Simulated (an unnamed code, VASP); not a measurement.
# TiTe2: VASP beside the unnamed code

One calculation is typed for both programs; each brings its own data sets. How far apart do they land? The cell is taken from a series of runs on this material, whose earlier steps may have relaxed, scaled, displaced or heated it; both programs get it as it stands.

Calculated with the unnamed code; plane waves, with VASP 6.6.1 beside it; PBE.

### 1. The starting structure

The cell holds 3 atoms: 1 Ti and 2 Te. Cell: a = 3.748 Å, b = 3.664 Å, c = 31.000 Å, α = 90.0°, β = 90.0°, γ = 120.8°. Vacuum lies along c.

### 2. The unnamed code: zone-centre phonons, PBE, pair 1

The unnamed code runs on its PAW soft_1 files.

Second derivatives magnify differences that forces hide, and they need a tight electronic threshold.

File input.yaml:

```yaml
crystal:
  lattice:
    - [3.7478685862, 0.0, 0.0]
    - [-1.8739342931, 3.1483769234, 0.0]
    - [0.0, 0.0, 31.0]
  atoms:
    - { symbol: Ti, position: [0.3292985663, 0.6585971326, 0.3225806452] }
    - { symbol: Te, position: [0.6686840502, 0.3373681004, 0.3807734501] }
    - { symbol: Te, position: [0.6686840502, 0.3373681004, 0.2643878403] }
  periodic: [true, true, false]
kpoints:
  mp_grid: { grid: [12, 12, 1] }
hamiltonian:
  xc: pbe
  pseudopotentials: { kind: paw, paw: { folder: soft_1 } }
scf:
  occupations: { method: gaussian, width: 0.01 }
output:
  eigenvalues: true
phonons:
  method: dfpt
```

Started as:

```console
$ dft run input.yaml --threads 4 --pin off --max-ram 16384MiB --backend cpu --events-out ev --progress --plain --runs-dir out
```

Numbers of over 12 decimals in the logs are rounded to 6 here.

What it wrote:

```text
Warning: crystal.symmetry: narrowed to the stabiliser of the run's FFT grids — unitary ops 4 → 2. A phonons.method: dfpt run fills in the rows of the dynamical matrix that it does not solve by its symmetry operations, which is exact only for operations that map its FFT grids onto themselves: filled in by any other, the frequencies could depend on the order in which like atoms are typed, or, by more than the grids' own error, on where the crystal sits among the grids' points. Excluded: 2 operations. The run can therefore solve more perturbations, solve them on more k-points, or both, and cost more. [rest of the remark cut]
Engine: dft, aarch64-unknown-linux-gnu
Pseudopotentials: kind: paw
Pseudopotential: Ti, paw, valence charge 12, recommended cutoff 420 eV (normal), soft_1/Ti.paw
Pseudopotential: Te, paw, valence charge 16, recommended cutoff 420 eV (normal), soft_1/Te.paw
Functional definition: PBE
  parameter kappa = 0.804
  parameter beta = 0.066725
  exchange = pbe_x(kappa = kappa, mu = beta*pi^2/3)
  correlation = pbe_c(beta = beta)
Crystal: 3 atoms, lattice volume = 365.791 Å³
Basis set: ecut = 420 eV, 7127 PW (Γ), exchange–correlation on 54×54×432 points (8 copies of the dense FFT grid, shifted against one another)
Bands: 27, of which v1, the nominal top of the filled ones, is band 22 counted from 1 (21 counted from 0)
Symmetry: 4 space group operations
k-points: 43 of 144 (irreducible under 2 space group operations, time reversal used)
Non-local potential: Ti, projectors of the file, l = 0: 3, l = 1: 2, l = 2: 3, l = 3: 1
Non-local potential: Te, projectors of the file, l = 0: 2, l = 1: 2, l = 2: 2, l = 3: 1
PAW form: soft (Blöchl's): semilocal exchange-correlation on the pseudo side does not see the compensation charge
PAW one-centre angular grid: Ti, 590 points (default); XC on 64 Gauss nodes
PAW one-centre angular grid: Te, 590 points (default); XC on 64 Gauss nodes
Initial density: superposition of atomic densities (neutral atoms: chi_scale 0, normalization atom)
Initial wavefunctions: pseudopotential atomic-orbital guess
Functional: x = pbe(κ = 0.804, μ = 0.219515), c = pbe(β = 0.066725)
SCF iter   1: F=—  HF=-16461.824881 eV  |F-HF|=—  |Δ(HF+E_count)|=         —  Δρ=1.41e-2  dr2=1.59e0  ethr=3.10e-3  ⟨swp⟩=16.6  Hψ=8529  notcnv=0
preconditioner: auto → LDOS  [insulator: Δε(μ)=0.020 eV  Ē_g=6.201 eV  σ=0.010 eV  W_gap=0.51  n_scr=18 (ndim 8)  ℏωp=7.8 eV  f_vac=0.743  D(μ)=5.43/eV (n_scr^D=16)  ε∞_Penn≈2.6  β→1.0]
SCF iter   2: F=—  HF=-16461.639877 eV  |F-HF|=—  |Δ(HF+E_count)|=   1.85e-1  Δρ=8.31e-3  dr2=8.71e-1  ethr=3.10e-3  ⟨swp⟩=4.9  Hψ=3239  notcnv=0  defer=41
SCF iter   3: F=—  HF=-16461.529290 eV  |F-HF|=—  |Δ(HF+E_count)|=   1.11e-1  Δρ=2.68e-3  dr2=2.61e-2  ethr=1.98e-3  ⟨swp⟩=4.3  Hψ=2634  notcnv=0  defer=41
SCF iter   4: F=—  HF=-16461.526809 eV  |F-HF|=—  |Δ(HF+E_count)|=   2.48e-3  Δρ=8.76e-4  dr2=3.21e-3  ethr=5.94e-5  ⟨swp⟩=3.8  Hψ=2769  notcnv=0  defer=41
SCF iter   5: F=—  HF=-16461.527611 eV  |F-HF|=—  |Δ(HF+E_count)|=   8.02e-4  Δρ=3.72e-4  dr2=1.05e-3  ethr=7.29e-6  ⟨swp⟩=3.7  Hψ=2867  notcnv=0  defer=41
SCF iter   6: F=—  HF=-16461.527625 eV  |F-HF|=—  |Δ(HF+E_count)|=   1.42e-5  Δρ=1.26e-4  dr2=6.57e-5  ethr=2.39e-6  ⟨swp⟩=2.8  Hψ=1651  notcnv=0  defer=41
SCF iter   7: F=—  HF=-16461.527647 eV  |F-HF|=—  |Δ(HF+E_count)|=   2.19e-5  Δρ=3.22e-5  dr2=5.12e-6  ethr=1.49e-7  ⟨swp⟩=3.5  Hψ=2179  notcnv=0  defer=41
SCF iter   8: F=—  HF=-16461.527649 eV  |F-HF|=—  |Δ(HF+E_count)|=   2.56e-6  Δρ=8.77e-6  dr2=4.80e-7  ethr=1.16e-8  ⟨swp⟩=3.2  Hψ=2254  notcnv=0  defer=41
SCF iter   9: F=—  HF=-16461.527711 eV  |F-HF|=—  |Δ(HF+E_count)|=   6.18e-5  Δρ=2.50e-6  dr2=3.91e-8  ethr=1.09e-9  ⟨swp⟩=3.1  Hψ=1810  notcnv=0  defer=41
SCF iter  10: F=—  HF=-16461.527711 eV  |F-HF|=—  |Δ(HF+E_count)|=   4.13e-8  Δρ=7.46e-7  dr2=2.03e-9  ethr=8.89e-11  ⟨swp⟩=3.7  Hψ=2487  notcnv=0  defer=41
SCF iter  11: F=—  HF=-16461.527711 eV  |F-HF|=—  |Δ(HF+E_count)|=   1.75e-9  Δρ=1.74e-7  dr2=8.30e-11  ethr=4.62e-12  ⟨swp⟩=3.5  Hψ=2486  notcnv=0  defer=41
SCF iter  12: F=—  HF=-16461.527711 eV  |F-HF|=—  |Δ(HF+E_count)|=   2.39e-9  Δρ=5.41e-8  dr2=1.71e-11  ethr=1.00e-12  ⟨swp⟩=20.9  Hψ=8612  notcnv=0
SCF iter  13: F=-16461.527711 eV  HF=-16461.527711 eV  |F-HF|=2.91e-11  |Δ(HF+E_count)|=  3.86e-10  Δρ=1.71e-8  dr2=1.34e-12  ethr=1.00e-12  ⟨swp⟩=8.7  Hψ=6099  notcnv=0
SCF 1 converged in 13 iterations: F = -16461.527711 eV  dr2 = 1.34e-12
  greatest PAW one-centre occupation: 0.999 electrons in one spin orbital (limit 2), on the Ti atom at site 0 (counted from 0), in its partial waves of l = 0
DFPT response loops at Γ: preconditioner auto → none (partly filled bands, converged f_vac=0.749); β = 0.50; Broyden in place of MSR1
SCF converged after 13 iterations
Free energy (F): -16461.527711 eV
Harris-Foulkes:  -16461.527711 eV  (|F-HF|=2.91e-11)
Internal energy: -16461.527564 eV  (E = F + TS)
E sigma→0 (E₀):  -16461.527638 eV
Entropy (-TS):   -0.000147 eV (-0.049 meV/atom)
Fermi energy:    -5.123777 eV
--- Per-component energies (eV) ---
  E_band       = -1329.169216
  E_kinetic    = 624.575810
  E_local      = -91479.395481  (includes V_loc(G=0)·N_el)
  E_nonlocal   = 193.711856
  E_hartree    = 45324.136335
  E_xc         = -360.525244
  E_vxc        = -348.569866  (∫ρ·V_xc dr)
  E_paw        = -10385.909889  (= ΣΔE_a)
  E_vpaw       = -967.764225  (= ΣTr[D̂ρ^β])
  E_aug_tail   = 0.000106  (compensation charges beyond the density's cutoff)
  E_ewald      = 39621.878943
  E_smearing   = -0.000147  (= −TS)
  E_closure    = -0.000000  (closes the sum)
  Σ components = -16461.527711   (vs F -16461.527711, Δ=0.00e0)
--- Band table (eV; the first three rows and the last of 43) ---
  k-point 0: bands = [... 18 lower, -5.9556, -5.7860, -5.2763, -5.0371, -4.4291, -2.3179, -2.3130, -2.3078, ... 1 higher]
  k-point 1: bands = [... 18 lower, -6.0531, -5.9266, -5.4001, -5.1630, -4.4437, -2.6307, -2.4678, -2.4488, ... 1 higher]
  k-point 2: bands = [... 18 lower, -6.5078, -5.8524, -5.7020, -5.6051, -4.5343, -2.9899, -2.9888, -2.8146, ... 1 higher]
  k-point 42: bands = [... 18 lower, -7.8406, -7.3749, -7.2224, -5.9791, -4.5672, -3.4268, -3.2734, -2.8785, ... 1 higher]
--- Phonons (Γ-DFPT): 9 representative perturbations + reference, on 43 of 144 k-points (Σ response iterations 49) ---
  ASR residual: 9.279e-5 → 0.000e0 eV/Å²; symmetrization residual: 4.847e-5 eV/Å²
  The last average, over the group as it would stand without the narrowing to the FFT grids, took up to 4.459e-6 eV/Å² of the zone centre's force constants
  ASR residual per site (eV/Å²): 9.28e-5 4.37e-5 4.58e-5
  Γ frequencies (cm⁻¹): 0.00 0.00 0.00 54.96 64.23 89.71 146.06 159.91 262.08
  non-analytic LO–TO correction: not included (Born effective charges unavailable; polar crystals: no LO–TO splitting at Γ)
```

Wall time 2.9 min (4 threads of Arm Neoverse V1, shared host); peak memory 1.8 GiB.

Reading the cycles: dr2 is the Hartree energy of the density residual (eV), the measure of convergence; HF is the Harris–Foulkes estimate of the energy, which meets the free energy F at convergence.

[end of part 1 of 3]

[Lines on the potential files, build, host, timing and source positions are cut from VASP's logs without a mark.]

[Logs are printed without paths, hosts, clocks, repeated set-up lines and the standing remarks that a program may print on its own settings, such as how far it seeks lower states.]

[Hosts, paths, dates, database ids (printed as entryN), source tags and the programs' standing remarks are cut or masked in the printed files.]

[VASP runs that did not converge can be left out without a line of their own.]
